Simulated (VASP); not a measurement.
RuSi (B20) is relaxed at rising pressure, each step from the one before. Symmetry mostly holds the structure type, and other phases were not tried. The k-mesh is the same at every pressure.

```cif
data_Ru4Si4
_chemical_formula_sum 'Si4 Ru4'
_space_group_name_H-M_alt 'P 1'
_space_group_IT_number 1
_cell_length_a 4.69028
_cell_length_b 4.69028
_cell_length_c 4.69028
_cell_angle_alpha 90.000
_cell_angle_beta 90.000
_cell_angle_gamma 90.000
loop_
_space_group_symop_operation_xyz
  'x, y, z'
loop_
_atom_site_label
_atom_site_type_symbol
_atom_site_fract_x
_atom_site_fract_y
_atom_site_fract_z
_atom_site_occupancy
Si1 Si 0.16161 0.33839 0.66161 1
Si2 Si 0.66161 0.16161 0.33839 1
Si3 Si 0.83839 0.83839 0.83839 1
Si4 Si 0.33839 0.66161 0.16161 1
Ru1 Ru 0.86860 0.63140 0.36860 1
Ru2 Ru 0.36860 0.86860 0.63140 1
Ru3 Ru 0.13140 0.13140 0.13140 1
Ru4 Ru 0.63140 0.36860 0.86860 1
```

Level of theory: PBEsol GGA, VASP's PBE PAW potentials (set 64) (plane waves; VASP). Numerical set-up: 500 eV cut-off, 5×5×5 Γ-centred mesh, Gaussian smearing of 0.050 eV, potentials Si Ru_pv.

| P (GPa) | V (Å³/atom) | H − H(0) (eV/atom) | space group | k-mesh |
|---|---|---|---|---|
| 0 | 12.90 | 0.000 | P2_13 | 5×5×5 |
| 5 | 12.64 | 0.398 | P2_13 | 5×5×5 |
| 10 | 12.40 | 0.789 | P2_13 | 5×5×5 |
| 20 | ___ | ___ | P2_13 | 5×5×5 |
| 30 | 11.67 | 2.290 | P2_13 | 5×5×5 |
| 45 | ___ | ___ | P2_13 | 5×5×5 |

Q: What belongs in the gaps?

A: 
- 20, V (Å³/atom): 12.01
- 20, H − H(0) (eV/atom): 1.551
- 45, V (Å³/atom): 11.24
- 45, H − H(0) (eV/atom): 3.362

Pressures at which the relaxation failed are left out.

The compound is RuSi in the B20 structure.
